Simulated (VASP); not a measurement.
# CuRe3 (Pm-3m) in VASP: a series of runs

CuRe3 is run at these levels: PBEsol; tasks: relaxation of volume and atoms at fixed shape, single point.

All numbers are computed with VASP 6.6.1; they aren't measurements. Logs are shortened: lines on timing, memory, paths and dates and some standing lists are left out, and cuts for length are marked.

## (1) The cell of the first run

Symmetry: Pm-3m, No. 221, cubic system. The conventional cell has a = 3.822 Å, b = 3.822 Å, c = 3.822 Å, α = 90.00°, β = 90.00°, γ = 90.00°. Re (site symmetry 4/mmm) has 8 Re at 2.70 Å and 4 Cu at 2.70 Å within 3.6 Å. Cu (site symmetry m-3m) has 12 Re at 2.70 Å within 3.6 Å.

## (2) Relaxation of volume and atoms at fixed shape, PBEsol

INCAR reads:

```
SYSTEM = CuRe3
ALGO = Normal
EDIFF = 1E-7
EDIFFG = -0.03
ENCUT = 600
GGA = PS
GGA_COMPAT = .False.
IBRION = 2
ISIF = 8
ISMEAR = -1
LASPH = .True.
LCHARG = .False.
LREAL = .False.
LWAVE = .False.
NELM = 120
NELMIN = 4
NSW = 80
PREC = Accurate
SIGMA = 0.05
```

KPOINTS reads:

```
k-points
0
Gamma
  5 5 5
  0 0 0
```

POSCAR reads:

```
CuRe3
1.0
    3.8225000000      0.0000000000      0.0000000000
    0.0000000000      3.8225000000      0.0000000000
    0.0000000000      0.0000000000      3.8225000000
Re Cu
3 1
Direct
    0.0000000000      0.0000000000      0.0000000000
    0.0000000000      0.5000000000      0.5000000000
    0.5000000000      0.0000000000      0.5000000000
    0.5000000000      0.5000000000      0.0000000000
```

Potentials or basis: VASP PAW PBE potentials, release 64 (Re, Cu).

Run with:

```
$ cat potpaw_PBE.64/Re/POTCAR potpaw_PBE.64/Cu/POTCAR > POTCAR
$ mpirun -np 1 vasp_std > vasp.out
```

OUTCAR:

```text
SYSTEM = CuRe3
   EDIFF = 1E-7
   EDIFFG = -0.03
   ENCUT = 600
   GGA = PS
   IBRION = 2
   ISIF = 8
   ISMEAR = -1
   LASPH = .True.
   LREAL = .False.
   NELM = 120
   NELMIN = 4
   NSW = 80
   PREC = Accurate

 ion  position               nearest neighbor table
   1  0.000  0.000  0.000-   2 2.70   3 2.70   4 2.70   2 2.70   3 2.70   2 2.70   4 2.70   2 2.70
                             3 2.70   4 2.70   3 2.70   4 2.70
   2  0.000  0.500  0.500-   1 2.70   3 2.70   4 2.70   1 2.70   4 2.70   1 2.70   3 2.70   1 2.70
                             3 2.70   4 2.70   4 2.70   3 2.70
   3  0.500  0.000  0.500-   1 2.70   2 2.70   4 2.70   1 2.70   4 2.70   2 2.70   4 2.70   4 2.70
                             1 2.70   2 2.70   1 2.70   2 2.70
   4  0.500  0.500  0.000-   1 2.70   2 2.70   3 2.70   2 2.70   3 2.70   1 2.70   3 2.70   3 2.70
                             1 2.70   2 2.70   2 2.70   1 2.70

  LATTYP: Found a simple cubic cell.
 ALAT       =     3.8225000000

  Lattice vectors:

 A1 = (   3.8225000000,   0.0000000000,   0.0000000000)
 A2 = (   0.0000000000,   3.8225000000,   0.0000000000)
 A3 = (   0.0000000000,   0.0000000000,   3.8225000000)

Analysis of symmetry for initial positions (statically):
=====================================================================
 Subroutine PRICEL returns:
 Original cell was already a primitive cell.

 Routine SETGRP: Setting up the symmetry group for a
 simple cubic supercell.

 Subroutine GETGRP returns: Found 48 space group operations
 (whereof 16 operations were pure point group operations)
 out of a pool of 48 trial point group operations.

The static configuration has the point symmetry D_4h.
 The point group associated with its full space group is O_h .

Analysis of symmetry for dynamics (positions and initial velocities):
=====================================================================
 Subroutine PRICEL returns:
 Original cell was already a primitive cell.

 Routine SETGRP: Setting up the symmetry group for a
 simple cubic supercell.

 Subroutine GETGRP returns: Found 48 space group operations
 (whereof 16 operations were pure point group operations)
 out of a pool of 48 trial point group operations.

The dynamic configuration has the point symmetry D_4h.
 The point group associated with its full space group is O_h .

 Subroutine INISYM returns: Found 48 space group operations
 (whereof 16 operations are pure point group operations),
 and found     1 'primitive' translations

----------------------------------------------------------------------------------------

                                     Primitive cell

  volume of cell :      55.8525

  direct lattice vectors                    reciprocal lattice vectors
     3.822500000  0.000000000  0.000000000     0.261608895  0.000000000  0.000000000
     0.000000000  3.822500000  0.000000000     0.000000000  0.261608895  0.000000000
     0.000000000  0.000000000  3.822500000     0.000000000  0.000000000  0.261608895

  length of vectors
     3.822500000  3.822500000  3.822500000     0.261608895  0.261608895  0.261608895

  position of ions in fractional coordinates (direct lattice)
     0.000000000  0.000000000  0.000000000
     0.000000000  0.500000000  0.500000000
     0.500000000  0.000000000  0.500000000
     0.500000000  0.500000000  0.000000000

  ion indices of the primitive-cell ions
   primitive index   ion index
                 1           1
                 2           2
                 3           3
                 4           4

----------------------------------------------------------------------------------------

 KPOINTS: k-points

Automatic generation of k-mesh.
 Grid dimensions read from file:
 generate k-points for:    5    5    5

 Generating k-lattice:

  Cartesian coordinates                     Fractional coordinates (reciprocal lattice)
     0.052321779  0.000000000  0.000000000     0.200000000  0.000000000  0.000000000
     0.000000000  0.052321779  0.000000000     0.000000000  0.200000000  0.000000000
     0.000000000  0.000000000  0.052321779     0.000000000  0.000000000  0.200000000

  Length of vectors
     0.052321779  0.052321779  0.052321779

  Shift w.r.t. Gamma in fractional coordinates (k-lattice)
     0.000000000  0.000000000  0.000000000

 Subroutine IBZKPT returns following result:
 ===========================================

 Found     10 irreducible k-points:

 Following reciprocal coordinates:
            Coordinates               Weight
  0.000000  0.000000  0.000000      1.000000
  0.200000  0.000000  0.000000      6.000000
  0.400000  0.000000  0.000000      6.000000
  0.200000  0.200000  0.000000     12.000000
  0.400000  0.200000  0.000000     24.000000
  0.400000  0.400000  0.000000     12.000000
  0.200000  0.200000  0.200000      8.000000
  0.400000  0.200000  0.200000     24.000000
  0.400000  0.400000  0.200000     24.000000
  0.400000  0.400000  0.400000      8.000000
   k-points           NKPTS =     10   k-points in BZ     NKDIM =     10   number of bands    NBANDS=     20
   number of dos      NEDOS =    301   number of ions     NIONS =      4
   total plane-waves  NPLWV =  32768
   dimension x,y,z NGX =    32 NGY =   32 NGZ =   32
   dimension x,y,z NGXF=    64 NGYF=   64 NGZF=   64
   ions per type =               3   1
   NGX,Y,Z   is equivalent  to a cutoff of  13.92, 13.92, 13.92 a.u.
   NGXF,Y,Z  is equivalent  to a cutoff of  27.83, 27.83, 27.83 a.u.
 SYSTEM =  CuRe3
   PREC   = accura    normal or accurate (medium, high low for compatibility)
   ISTART =      0    job   : 0-new  1-cont  2-samecut
   ICHARG =      2    charge: 1-file 2-atom 10-const
   ISPIN  =      1    spin polarized calculation?
   LNONCOLLINEAR =      F non collinear calculations
   LSORBIT =      F    spin-orbit coupling
   LASPH  =      T    aspherical Exc in radial PAW
   ENCUT  =  600.0 eV  44.10 Ry    6.64 a.u.   7.63  7.63  7.63*2*pi/ulx,y,z
   NELM   =    120;   NELMIN=  4; NELMDL= -5     # of ELM steps
   EDIFF  = 0.1E-06   stopping-criterion for ELM
   LREAL  =      F    real-space projection
   EDIFFG = -.3E-01   stopping-criterion for IOM
   NSW    =     80    number of steps for IOM
   IBRION =      2    ionic relax: 0-MD 1-quasi-New 2-CG
   NFREE  =      1    steps in history (QN), initial steepest desc. (CG)
   ISIF   =      8    stress and relaxation
   ISYM   =      2    0-nonsym 1-usesym 2-fastsym
   POTIM  = 0.5000    time-step for ionic-motion
   TEBEG  =    0.0;   TEEND  =   0.0 temperature during run
   PSTRESS=    0.0 pullay stress
   NELECT =      32.0000    total number of electrons
   NUPDOWN=      -1.0000    fix difference up-down
   EMIN   =  10.00;   EMAX   =-10.00  energy-range for DOS
   EFERMI =   0.00;   METHOD = LEGACY
   ISMEAR =    -1;   SIGMA  =   0.05  broadening in eV -4-tet -1-fermi 0-gaus
   EFERMI_NEDOS =   21; number of points for ismear=-14 and -15
   IALGO  =     38    algorithm
   IMIX   =      4    mixing-type and parameters
     AMIX     =   0.40;   BMIX     =  1.00
     AMIX_MAG =   1.60;   BMIX_MAG =  1.00
  volume/ion in A,a.u.               =      13.96        94.23
  Fermi-wavevector in a.u.,A,eV,Ry     =   1.359703  2.569466 25.154339  1.848792
  Thomas-Fermi vector in A             =   2.486428
   LORBIT       =      0    0 simple, 1 ext, 2 COOP (PROOUT), +10 PAW based schemes
   GGA     = PS    functional components
   LHFCALC =     F    Hartree Fock is set to
   AEXX    =    0.0000 exact exchange contribution
   IVDW    =     0    specifies the selected vdW correction
   LEPSILON=     F    determine dielectric tensor
   LRPA    =     F    only Hartree local field effects (RPA)
 conjugate gradient relaxation of ions
 non-spin polarized calculation
  energy-cutoff  :      600.00
  volume of cell :       55.85
 maximum number of plane-waves:      1879
 NGX is ok and might be reduce to    32
   NGX = 15   NGY = 15   NGZ = 15

--------------------------------------- Ionic step        1  -------------------------------------------

 number of electron      31.9999989 magnetization

 Free energy of the ion-electron system (eV)
  ---------------------------------------------------
  ext. energy  EPLUGINS =         0.00000000
  ---------------------------------------------------
  free energy    TOTEN  =       -43.30772539 eV

  energy without entropy =      -43.27972930  energy(sigma->0) =      -43.29372734

------------------------ aborting loop because EDIFF is reached ----------------------------------------

  FORCE on cell =-STRESS in cart. coord.  units (eV):
  Direction    XX          YY          ZZ          XY          YZ          ZX
  --------------------------------------------------------------------------------------
  -------------------------------------------------------------------------------------
  Total       -1.5241766     -1.5241766     -1.5241766      0.0000000     -0.0000000      0.0000000
  in kB      -43.7223401    -43.7223401    -43.7223401      0.0000000     -0.0000000      0.0000000
  external PRESSURE =     -43.7223401 kB  Pullay stress =       0.0000000 kB
[... 61 lines left out ...]
  energy  without entropy=      -43.1803245041  energy(sigma->0) =      -43.19375212

--------------------------------------- Ionic step        3  -------------------------------------------

 number of electron      31.9999989 magnetization

 Free energy of the ion-electron system (eV)
  ---------------------------------------------------
  ext. energy  EPLUGINS =         0.00000000
  ---------------------------------------------------
  free energy    TOTEN  =       -43.31779309 eV

  energy without entropy =      -43.29006764  energy(sigma->0) =      -43.30393036

 E-fermi :   8.5019     XC(G=0): -13.7247

 val. band max:        8.4844217250   @ k =   0.4000   0.4000   0.0000
 cond. band min:       8.5855641118   @ k =   0.4000   0.0000   0.0000
 fundamental gap:      0.1011423867
 Fermi energy:         8.5019368544

 k-point     1 :       0.0000    0.0000    0.0000
  band No.  band energies     occupation
      1      -2.0768      2.00000
      2       0.8183      2.00000
      3       1.8743      2.00000
      4       1.8743      2.00000
      5       2.3212      2.00000
      6       2.3212      2.00000
[... 12 lines left out ...]
     19      10.7994      0.00000
[... 237 lines left out ...]
  FREE ENERGIE OF THE ION-ELECTRON SYSTEM (eV)
  ---------------------------------------------------
  free  energy   TOTEN  =       -43.3177930852 eV

  energy  without entropy=      -43.2900676412  energy(sigma->0) =      -43.30393036

 reached required accuracy - stopping structural energy minimisation
```

It took 72 s on 1 thread of Intel Xeon 8481C, shared host; peak memory 0.19 GiB.

Results:

```yaml
Free_energy: -43.3178 eV
Relaxed_volume: 13.78 Å³/atom
Relaxed_cell: a = 3.806 Å, b = 3.806 Å, c = 3.806 Å, α = 90.00°, β = 90.00°, γ = 90.00°
Space_group_after_relaxing_to_0.1_Å: Pm-3m (No. 221)
Energy_gained_by_relaxing: 2.5 meV/atom
Ionic_steps: 3
Pressure_after_relaxing: -0.1 GPa
Band_gap_on_the_k_mesh: zero (bands 16 and 17 overlap by 2.36 eV)
```

Step by step:
```tsv
step	energy change (eV)	largest force (eV/Å)	pressure (GPa)	volume (Å³)
1	0.0000	0.0000	-4.37	55.85
2	0.1005	0.0000	16.11	52.83
3	-0.0101	0.0000	-0.05	55.13
```

Final structure:
```cif
data_structure
_symmetry_space_group_name_H-M 'P 1'
_symmetry_Int_Tables_number 1
_cell_length_a 3.8061
_cell_length_b 3.8061
_cell_length_c 3.8061
_cell_angle_alpha 90.000
_cell_angle_beta 90.000
_cell_angle_gamma 90.000
_cell_volume 55.13
loop_
_atom_site_label
_atom_site_type_symbol
_atom_site_fract_x
_atom_site_fract_y
_atom_site_fract_z
_atom_site_occupancy
Re1 Re 0.00000 0.00000 0.00000 1
Re2 Re 0.00000 0.50000 0.50000 1
Re3 Re 0.50000 0.00000 0.50000 1
Cu1 Cu 0.50000 0.50000 0.00000 1
```

Levels at points of the mesh, in eV from the Fermi level:
| k point | band 13 | band 14 | band 15 | band 16 | band 17 | band 18 | band 19 | band 20 |
| --- | --- | --- | --- | --- | --- | --- | --- | --- |
| (0.00, 0.00, 0.00) | 0.65 | 0.65 | 0.65 | 1.81 | 1.81 | 1.81 | 2.30 | 2.30 |

Caveat: the PAW data sets were made with another functional, which shifts forces and pressure a little; spin-orbit coupling is left out, which moves the levels of the heavy elements.

## (3) Single point, PBEsol

This run uses another cell than the first one, of 13.77 Å³/atom.

INCAR reads:

```
SYSTEM = CuRe3
ALGO = Normal
EDIFF = 1E-6
ENCUT = 600
GGA = PS
GGA_COMPAT = .FALSE.
ISIF = 2
ISMEAR = -1
LASPH = .TRUE.
LCHARG = .TRUE.
LELF = .TRUE.
LREAL = .FALSE.
LVHAR = .TRUE.
LWAVE = .FALSE.
NBANDS = 24
NELM = 120
PREC = Accurate
SIGMA = 0.05
```

KPOINTS reads:

```
k-points
0
G
  5 5 5
  0 0 0
```

POSCAR reads:

```
CuRe3
1.0
    3.8043619575      0.0000000000      0.0000000000
    0.0000000000      3.8043619575      0.0000000000
    0.0000000000      0.0000000000      3.8043619575
Re Cu
3 1
Direct
    0.0000000000      0.0000000000      0.0000000000
    0.0000000000      0.5000000000      0.5000000000
    0.5000000000      0.0000000000      0.5000000000
    0.5000000000      0.5000000000      0.0000000000
```

Potentials or basis: VASP PAW PBE potentials, release 64 (Re, Cu).

Run with:

```
$ cat potpaw_PBE.64/Re/POTCAR potpaw_PBE.64/Cu/POTCAR > POTCAR
$ mpirun -np 1 vasp_std > vasp.out
```

Wall time 36 s (1 thread of Intel Xeon 8481C, shared host); peak memory 0.17 GiB.

The run converged. Its results:

```
Free energy            : -43.3175 eV
Pressure               : 0.4 GPa
Band gap on the k mesh : zero (bands 16 and 17 overlap by 2.36 eV)
```

Levels at points of the mesh, in eV from the Fermi level:
| k point | band 12 | band 13 | band 14 | band 15 | band 16 | band 17 | band 18 | band 19 | band 20 | band 21 |
| --- | --- | --- | --- | --- | --- | --- | --- | --- | --- | --- |
| (0.00, 0.00, 0.00) | -2.43 | 0.65 | 0.65 | 0.65 | 1.82 | 1.82 | 1.82 | 2.30 | 2.30 | 3.91 |

Caveat: the PAW data sets were made with another functional, which shifts forces and pressure a little; spin-orbit coupling is left out, which moves the levels of the heavy elements.

The gap in the log of VASP goes by the Fermi energy; the results here count the filled bands.